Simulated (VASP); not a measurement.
Method: PBE GGA, VASP's PBE PAW potentials (set 64) (plane waves; VASP 6.6.1).

A VASP calculation is set up with these files.

POSCAR:
```
SrTe
1.0
  0.0000000000   3.3624602352   3.3624602352
  3.3624602352   0.0000000000   3.3624602352
  3.3624602352   3.3624602352   0.0000000000
Sr Te
1 1
Cartesian
  0.0000000000   0.0000000000   0.0000000000
  3.3624602352   3.3624602352   3.3624602352
```

**KPOINTS**
```
Automatic mesh
0
Gamma
6 6 6
0 0 0
```

### INCAR
```
SYSTEM = SrTe
PREC = Accurate
ENCUT = 520
EDIFF = 1E-6
NELM = 100
ALGO = Normal
LREAL = .FALSE.
LASPH = .TRUE.
ISMEAR = 0
SIGMA = 0.05
GGA = PE
LMAXMIX = 4
LWAVE = .FALSE.
LCHARG = .TRUE.
```

POTCAR, in this order: Sr_sv Te (PBE.64 set). Program: vasp_std.

The run wrote:

File OSZICAR:
```
       N       E                     dE             d eps       ncg     rms          rms(c)
DAV:   1     0.748908575560E+02    0.74891E+02   -0.70218E+03   384   0.116E+03
DAV:   2    -0.354488736568E+01   -0.78436E+02   -0.72133E+02   452   0.200E+02
DAV:   3    -0.811804975790E+01   -0.45732E+01   -0.45459E+01   520   0.464E+01
DAV:   4    -0.836243131273E+01   -0.24438E+00   -0.24420E+00   612   0.974E+00
DAV:   5    -0.836478695047E+01   -0.23556E-02   -0.23554E-02   512   0.103E+00    0.144E+01
DAV:   6    -0.826281070074E+01    0.10198E+00   -0.20721E-01   472   0.265E+00    0.868E+00
DAV:   7    -0.826834649478E+01   -0.55358E-02   -0.23364E-01   532   0.322E+00    0.983E-01
DAV:   8    -0.826759718472E+01    0.74931E-03   -0.26118E-02   480   0.812E-01    0.263E-01
DAV:   9    -0.826787988568E+01   -0.28270E-03   -0.93632E-04   488   0.234E-01    0.845E-02
DAV:  10    -0.826809208534E+01   -0.21220E-03   -0.16744E-04   464   0.933E-02    0.177E-02
DAV:  11    -0.826811832553E+01   -0.26240E-04   -0.26908E-05   488   0.351E-02    0.211E-02
DAV:  12    -0.826811944249E+01   -0.11170E-05   -0.23289E-06   508   0.939E-03    0.343E-03
DAV:  13    -0.826811944455E+01   -0.20632E-08   -0.34987E-07   304   0.354E-03
   1 F= -.82681194E+01 E0= -.82681194E+01  d E =-.787787E-16
```

File OUTCAR:
```
------------------------ aborting loop because EDIFF is reached ----------------------------------------
  FORCE on cell =-STRESS in cart. coord.  units (eV):
  Direction    XX          YY          ZZ          XY          YZ          ZX
  --------------------------------------------------------------------------------------
  Total        0.0010535      0.0010535      0.0010535     -0.0000000      0.0000000      0.0000000
  in kB        0.0222001      0.0222001      0.0222001     -0.0000000      0.0000000      0.0000000
  external PRESSURE =       0.0222001 kB  Pullay stress =       0.0000000 kB
  volume of cell :       76.03
      direct lattice vectors                 reciprocal lattice vectors
     0.000000000  3.362460235  3.362460235    -0.148700643  0.148700643  0.148700643
     3.362460235  0.000000000  3.362460235     0.148700643 -0.148700643  0.148700643
     3.362460235  3.362460235  0.000000000     0.148700643  0.148700643 -0.148700643
 POSITION                                       TOTAL-FORCE (eV/Angst)
 -----------------------------------------------------------------------------------
      0.00000      0.00000      0.00000         0.000000      0.000000      0.000000
      3.36246      3.36246      3.36246        -0.000000     -0.000000     -0.000000
 -----------------------------------------------------------------------------------
    total drift:                                0.000000      0.000000      0.000000
  FREE ENERGIE OF THE ION-ELECTRON SYSTEM (eV)
  ---------------------------------------------------
  free  energy   TOTEN  =        -8.2681194446 eV

  energy  without entropy=       -8.2681194446  energy(sigma->0) =       -8.26811944
```
(Selected blocks of OUTCAR.)

The compound is SrTe in the rock salt structure. It was relaxed first.
